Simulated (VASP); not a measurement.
A 63-atom supercell of SiC (zinc blende) holds Mo on the Si site with a neighbouring C vacancy in charge state +1. It is relaxed twice with PBE, for total moments of 1 and 3 μB. The energies are then computed at these fixed positions, with the moment held, with HSE06 screened hybrid, VASP's PBE PAW potentials (set 64) (plane waves; VASP). Settings: PREC = Normal, LREAL = Auto, ISYM = 0, NELECT = 253.0, EDIFF = 1E-5, 400 eV cut-off, 1×1×1 Γ-centred mesh, Gaussian smearing of 0.050 eV, potentials Si C Mo.

The cell is charged, with a uniform compensating background. The supercell is sampled at Γ alone, which is coarse: total energies, pressure and levels can be off, energies of defects by several tenths of an eV.

**Question.** Which spin state lies lower, and by how much?

**Answer.** The state with 3 μB lies lower, by 0.35 eV.

The cell is a supercell with a defect, built from SiC (zinc blende). The cell's shape and the atoms' positions come from PBE, not from an HSE06 relaxation.
